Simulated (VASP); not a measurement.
OSZICAR of a VASP run on GaGe₄₃H₁₆:

File OSZICAR:
```
       N       E                     dE             d eps       ncg     rms          rms(c)
DAV:   1    -0.244544146325E+03   -0.24454E+03   -0.10161E-02  3704   0.411E-01    0.813E-02
DAV:   2    -0.244545966024E+03   -0.18197E-02   -0.49426E-02  4312   0.895E-01    0.130E-01
DAV:   3    -0.244541564228E+03    0.44018E-02   -0.16112E-02  4384   0.517E-01    0.933E-03
DAV:   4    -0.244541577584E+03   -0.13356E-04   -0.17743E-04  3216   0.200E-02    0.479E-03
DAV:   5    -0.244541577155E+03    0.42890E-06   -0.10982E-05  3096   0.667E-03    0.297E-03
DAV:   6    -0.244541578278E+03   -0.11233E-05   -0.65183E-07  2096   0.183E-03    0.163E-03
DAV:   7    -0.244541581355E+03   -0.30769E-05   -0.48579E-07  2008   0.173E-03    0.494E-04
DAV:   8    -0.244541583084E+03   -0.17289E-05   -0.23694E-07  1800   0.101E-03    0.481E-04
DAV:   9    -0.244541584616E+03   -0.15316E-05   -0.64274E-08  1800   0.504E-04    0.341E-04
DAV:  10    -0.244541586374E+03   -0.17580E-05   -0.67358E-08  1816   0.396E-04    0.138E-04
DAV:  11    -0.244541586537E+03   -0.16338E-06   -0.13790E-08  1616   0.207E-04
   1 F= -.24454159E+03 E0= -.24453895E+03  d E =-.527782E-02  mag=     1.0000
```

### Question
Which electronic solver shows in the log?

### Answer
It is blocked Davidson (ALGO = Normal, or the opening steps of other solvers). The INCAR had ALGO = Normal.

### Question
How was spin treated?

### Answer
Collinear spin (ISPIN = 2): the summary line carries one mag value, 1.00 μB in the cell.

### Question
Can the final energy be trusted as converged?

### Answer
The calculation finished and met its thresholds. It stopped with EDIFF = 1E-6, NELM = 100 (PBE GGA, plane waves, VASP's PBE PAW potentials (set 64)). This is a static run: the atoms were held fixed, and forces of up to 0.05 eV/Å remain, so the energy is converged for this geometry only.

The cell is a thin slab with vacuum, built from Ge (diamond). The total moment is imposed (NUPDOWN), so this need not be the lowest spin state.
